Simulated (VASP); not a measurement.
Method: PBE GGA, VASP's PBE PAW potentials (set 64) (plane waves; VASP).

VASP input:

INCAR:
```
SYSTEM = Al in layer 3 of a Ge(100) film
PREC = Normal
ENCUT = 450
EDIFF = 1E-6
NELM = 100
ALGO = Normal
LREAL = Auto
LASPH = .TRUE.
ISMEAR = 0
SIGMA = 0.05
GGA = PE
LMAXMIX = 4
LWAVE = .FALSE.
LCHARG = .FALSE.
NELMIN = 4
LDIPOL = .TRUE.
IDIPOL = 3
DIPOL = 0.5 0.5 0.5
SYMPREC = 1E-4
ISPIN = 2
NUPDOWN = 1
MAGMOM = 60*0.0167
LORBIT = 11
LVHAR = .TRUE.
```

### POSCAR
```
Al in layer 3 of a Ge(100) film
1
    8.1458700000     0.0000000000     0.0000000000
    0.0000000000     8.1458700000     0.0000000000
    0.0000000000     0.0000000000    31.3220000000
Ge Al H
43 1 16
Direct
  0.9997737377   0.0000556576   0.2687989097
  0.2490117270   0.9999295348   0.3140473772
  0.2492381125   0.2483652342   0.3606639874
  0.9998449329   0.2489221824   0.4071128699
  0.0001153760   0.0000924659   0.4538088874
  0.2508815948   0.0002016647   0.5001939970
  0.2503628915   0.2524133753   0.5462241896
  0.0015127397   0.2471440216   0.5927514909
  0.2518932201   0.9995433561   0.6861348281
  0.2536881362   0.2502090512   0.7308337605
  0.9978071686   0.5000288501   0.2702290171
  0.2473633481   0.4997994664   0.3152608984
  0.2489579938   0.7513843935   0.3606147655
  0.9998677410   0.7510747085   0.4071051824
  0.0002554769   0.4999862081   0.4532195168
  0.2529276215   0.4998773461   0.4988904150
  0.2503359116   0.7475139651   0.5460343181
  0.0018586246   0.7526801767   0.5927811701
  0.0000319602   0.4999412805   0.6378294961
  0.2485794548   0.4997025521   0.6849750902
  0.2536948091   0.7489030550   0.7308269161
  0.4998265137   0.0000485360   0.2692718757
  0.7503944649   0.0002088667   0.3140666789
  0.7503773051   0.2486249991   0.3605646155
  0.5001141352   0.2483349465   0.4065568117
  0.5001637850   0.0000830642   0.4537411684
  0.7500974810   0.9999452450   0.5003840641
  0.7526360494   0.2528246144   0.5461301298
  0.5015009967   0.2493523625   0.5926602020
  0.5019742603   0.0003282448   0.6400712175
  0.7514159377   0.0001295087   0.6861635282
  0.7467218949   0.2507250163   0.7308245335
  0.4977180465   0.5001205356   0.2704276558
  0.7478301697   0.5001727411   0.3152670772
  0.7501795852   0.7516945429   0.3606476771
  0.4997527145   0.7518849553   0.4065731867
  0.5006189054   0.5002421950   0.4519657855
  0.7481451295   0.5005819857   0.4989390675
  0.7523833438   0.7476804441   0.5463826463
  0.5010923302   0.7511609569   0.5927279803
  0.5001005763   0.5001632960   0.6388641916
  0.7511445941   0.5000491131   0.6850055121
  0.7465503542   0.7494564126   0.7308316287
  0.0017490529   0.9999683452   0.6400082682
  0.9998010811   0.1508234400   0.2385357062
  0.9997093298   0.8492351425   0.2385727995
  0.3989148301   0.2632974356   0.7627544667
  0.0981703479   0.2502712291   0.7595598237
  0.9994877967   0.6506836719   0.2399962690
  0.9992935963   0.3494020829   0.2399677222
  0.3987507873   0.7365450111   0.7627870000
  0.0980007891   0.7496413704   0.7595090787
  0.4994148333   0.1510428399   0.2391440871
  0.4995650162   0.8491387882   0.2390984128
  0.9012706447   0.2521904567   0.7598903172
  0.6004688565   0.2619869984   0.7624768706
  0.4992511629   0.6506757163   0.2401353011
  0.4993876542   0.3495580508   0.2401241008
  0.9012822384   0.7481597477   0.7598781302
  0.6004238302   0.7382535453   0.7624343283
```

**KPOINTS**
```
Automatic mesh
0
Gamma
3 3 1
0 0 0
```

POTCAR, in this order: Ge Al H (PBE.64 set). Program: vasp_std. Read from the step before: WAVECAR.

The run wrote:

OSZICAR:
```
       N       E                     dE             d eps       ncg     rms          rms(c)
DAV:   1    -0.245257007661E+03   -0.24526E+03   -0.36262E-04  3344   0.760E-02    0.152E-02
DAV:   2    -0.245257073104E+03   -0.65443E-04   -0.17905E-03  3664   0.170E-01    0.245E-02
DAV:   3    -0.245256919149E+03    0.15396E-03   -0.55053E-04  3320   0.953E-02    0.186E-03
DAV:   4    -0.245256919568E+03   -0.41931E-06   -0.74669E-06  2800   0.500E-03
   1 F= -.24525692E+03 E0= -.24525435E+03  d E =-.513371E-02  mag=     1.0000
```

OUTCAR:
```
------------------------ aborting loop because EDIFF is reached ----------------------------------------
  FORCE on cell =-STRESS in cart. coord.  units (eV):
  Direction    XX          YY          ZZ          XY          YZ          ZX
  --------------------------------------------------------------------------------------
  Total        8.5944432      8.5442384     -1.8644895     -0.0078735     -0.0161050     -0.2151065
  in kB        6.6252748      6.5865730     -1.4372956     -0.0060695     -0.0124150     -0.1658211
  external PRESSURE =       3.9248507 kB  Pullay stress =       0.0000000 kB
  volume of cell :     2078.38
      direct lattice vectors                 reciprocal lattice vectors
     8.145870000  0.000000000  0.000000000     0.122761596  0.000000000  0.000000000
     0.000000000  8.145870000  0.000000000     0.000000000  0.122761596  0.000000000
     0.000000000  0.000000000 31.322000000     0.000000000  0.000000000  0.031926441
 POSITION                                       TOTAL-FORCE (eV/Angst)
 -----------------------------------------------------------------------------------
      8.14403      0.00045      8.41932         0.015195     -0.002249      0.018044
      2.02842      8.14530      9.83659        -0.000243      0.011910     -0.000204
      2.03026      2.02315     11.29672        -0.004619     -0.001626     -0.002121
      8.14461      2.02769     12.75159         0.002606      0.004111     -0.015569
      0.00094      0.00075     14.21420        -0.025530     -0.037574      0.002503
      2.04365      0.00164     15.66708         0.001806     -0.000072      0.013166
      2.03942      2.05613     17.10883        -0.005447      0.000934     -0.003565
      0.01232      2.01320     18.56616        -0.001612     -0.000422     -0.002892
      2.05189      8.14215     21.49112         0.007482      0.008633     -0.000432
      2.06651      2.03817     22.89118         0.004813      0.016827     -0.009964
      8.12801      4.07317      8.46411        -0.014101     -0.001123     -0.016187
      2.01499      4.07130      9.87460        -0.015611      0.002282     -0.003596
      2.02798      6.12068     11.29518         0.006234     -0.001655     -0.000685
      8.14479      6.11816     12.75135        -0.000284     -0.000754      0.005185
      0.00208      4.07282     14.19574        -0.010894      0.006482      0.007487
      2.06032      4.07194     15.62625         0.004377     -0.001061      0.013002
      2.03920      6.08915     17.10289        -0.001992      0.009348      0.005096
      0.01514      6.13123     18.56709         0.009867      0.009078     -0.011998
      0.00026      4.07246     19.97810         0.006162     -0.004765      0.026311
      2.02490      4.07051     21.45479         0.008275     -0.000772      0.006242
      2.06656      6.10047     22.89096         0.004554     -0.005377     -0.008005
      4.07152      0.00040      8.43413         0.013388     -0.032889      0.016755
      6.11262      0.00170      9.83720         0.015348     -0.011386     -0.004922
      6.11248      2.02527     11.29360         0.003787      0.002186      0.013285
      4.07386      2.02290     12.73417         0.001550     -0.001321      0.010955
      4.07427      0.00068     14.21208         0.012687     -0.014025     -0.005615
      6.11020      8.14542     15.67303         0.001702      0.001592     -0.008315
      6.13088      2.05948     17.10589        -0.001782      0.009294      0.002115
      4.08516      2.03119     18.56330         0.018913     -0.004897      0.009053
      4.08902      0.00267     20.04831        -0.013595      0.001222      0.005997
      6.12094      0.00105     21.49201        -0.020977     -0.006020      0.003150
      6.08270      2.04237     22.89089        -0.019688      0.005830     -0.000410
      4.05435      4.07392      8.47034        -0.007677      0.002535     -0.004712
      6.09173      4.07434      9.87480        -0.005886      0.011847     -0.011983
      6.11087      6.12321     11.29621         0.012279      0.009074     -0.008047
      4.07092      6.12476     12.73469        -0.008336      0.009163     -0.005993
      4.07798      4.07491     14.15647         0.006838     -0.008010      0.005361
      6.09429      4.07768     15.62777        -0.001354      0.000051      0.009087
      6.12882      6.09051     17.11380         0.009604     -0.000069     -0.005323
      4.08183      6.11886     18.56543         0.011596      0.000187      0.010252
      4.07375      4.07427     20.01050        -0.005688     -0.007514     -0.002185
      6.11873      4.07334     21.45574         0.004666     -0.002034     -0.007819
      6.08130      6.10497     22.89111         0.027905      0.003666     -0.015551
      0.01425      8.14561     20.04634        -0.011476     -0.000356     -0.005064
      8.14425      1.22859      7.47142         0.001392     -0.004342      0.004327
      8.14350      6.91776      7.47258         0.000890      0.003144      0.001057
      3.24951      2.14479     23.89100        -0.008054     -0.004397     -0.002658
      0.79968      2.03868     23.79093         0.004855      0.002874     -0.001085
      8.14170      5.30038      7.51716        -0.007364      0.007091     -0.001931
      8.14012      2.84618      7.51627        -0.009095     -0.000178      0.001194
      3.24817      5.99980     23.89201        -0.001898      0.002408      0.002802
      0.79830      6.10648     23.78934         0.009662     -0.003925     -0.004298
      4.06817      1.23038      7.49047         0.003397      0.003337     -0.012789
      4.06939      6.91697      7.48904         0.004390      0.004103     -0.009442
      7.34163      2.05431     23.80128        -0.000765      0.003656      0.000484
      4.89134      2.13411     23.88230         0.007709     -0.003118     -0.009288
      4.06684      5.30032      7.52152        -0.008748      0.004379      0.001899
      4.06795      2.84745      7.52117        -0.007542      0.001331      0.003246
      7.34173      6.09441     23.80090        -0.012508     -0.001068     -0.004186
      4.89097      6.01372     23.88097        -0.011157      0.004425      0.008780
 -----------------------------------------------------------------------------------
    total drift:                                0.013025     -0.087909     -0.368048
  FREE ENERGIE OF THE ION-ELECTRON SYSTEM (eV)
  ---------------------------------------------------
  free  energy   TOTEN  =      -245.2569195681 eV

  energy  without entropy=     -245.2517858571  energy(sigma->0) =     -245.25435271

 total charge

# of ion       s       p       d       tot
------------------------------------------
    1        1.102   1.365   0.081   2.548
    2        1.121   1.235   0.053   2.410
    3        1.129   1.210   0.054   2.394
    4        1.133   1.203   0.054   2.390
    5        1.134   1.200   0.053   2.387
    6        1.136   1.195   0.053   2.384
    7        1.136   1.193   0.053   2.381
    8        1.139   1.227   0.048   2.413
    9        1.127   1.255   0.047   2.429
   10        1.102   1.356   0.081   2.539
   11        1.102   1.368   0.081   2.551
   12        1.121   1.238   0.053   2.413
   13        1.129   1.211   0.054   2.394
   14        1.133   1.204   0.054   2.390
   15        1.135   1.197   0.053   2.384
   16        1.136   1.197   0.053   2.387
   17        1.136   1.193   0.053   2.381
   18        1.139   1.226   0.048   2.413
   19        1.132   1.196   0.054   2.381
   20        1.123   1.222   0.051   2.397
   21        1.102   1.357   0.081   2.540
   22        1.102   1.365   0.081   2.549
   23        1.121   1.236   0.053   2.411
   24        1.129   1.211   0.054   2.395
...
```
(Selected blocks of OUTCAR.)

This is a static run at fixed geometry. Its electronic loop converged, but the atoms aren't fully relaxed: forces of up to about 0.05 eV/Å remain. The total moment of 1 μB is imposed by NUPDOWN, not found by the run.

The cell is a thin slab with vacuum, built from Ge (diamond).
